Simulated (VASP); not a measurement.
OSZICAR of a VASP run on MnAs (NiAs type):

File OSZICAR:
```
       N       E                     dE             d eps       ncg     rms          rms(c)
DAV:   1     0.329754819729E+03    0.32975E+03   -0.18982E+04  6024   0.147E+03
DAV:   2    -0.109534432092E+02   -0.34071E+03   -0.32866E+03  5697   0.419E+02
DAV:   3    -0.305285341396E+02   -0.19575E+02   -0.18993E+02  6839   0.106E+02
DAV:   4    -0.309551820836E+02   -0.42665E+00   -0.42526E+00  6025   0.148E+01
DAV:   5    -0.309607777731E+02   -0.55957E-02   -0.55939E-02  6564   0.200E+00    0.179E+01
DAV:   6    -0.321043707504E+02   -0.11436E+01   -0.42272E+01  5876   0.660E+01    0.213E+01
DAV:   7    -0.281828125302E+02    0.39216E+01   -0.17014E+01  5727   0.459E+01    0.526E+00
DAV:   8    -0.282805707110E+02   -0.97758E-01   -0.11076E+00  5766   0.560E+00    0.298E+00
DAV:   9    -0.282703825205E+02    0.10188E-01   -0.17897E-01  5961   0.358E+00    0.110E+00
DAV:  10    -0.282718958701E+02   -0.15133E-02   -0.19035E-02  5912   0.955E-01    0.593E-01
DAV:  11    -0.282723029668E+02   -0.40710E-03   -0.44252E-03  6164   0.578E-01    0.185E-01
DAV:  12    -0.282723852350E+02   -0.82268E-04   -0.54122E-04  6890   0.193E-01    0.525E-02
DAV:  13    -0.282723775893E+02    0.76457E-05   -0.73769E-05  6170   0.574E-02    0.249E-02
DAV:  14    -0.282723768538E+02    0.73548E-06   -0.16553E-05  6137   0.346E-02    0.747E-03
DAV:  15    -0.282723759262E+02    0.92758E-06   -0.13820E-06  5843   0.832E-03    0.335E-03
DAV:  16    -0.282723748283E+02    0.10979E-05   -0.22477E-07  4355   0.309E-03    0.142E-03
DAV:  17    -0.282723746075E+02    0.22077E-06   -0.46980E-08  2875   0.153E-03    0.503E-04
DAV:  18    -0.282723747009E+02   -0.93350E-07   -0.10115E-08  2849   0.779E-04
   1 F= -.28272375E+02 E0= -.28272445E+02  d E =0.209730E-03  mag=     5.5818
```

Q: Which electronic solver shows in the log?

A: It is blocked Davidson (ALGO = Normal, or the opening steps of other solvers). The INCAR had ALGO = Normal.

Q: How was spin treated?

A: Collinear spin (ISPIN = 2): the summary line carries one mag value, 5.58 μB in the cell.

Q: Can the final energy be trusted as converged?

A: The run converged. It stopped with EDIFF = 1E-7, NELM = 100 (PBE GGA, plane waves, VASP's PBE PAW potentials (set 64)).

The compound is MnAs in the NiAs type structure. It was relaxed first, which changed the volume by -7 %.
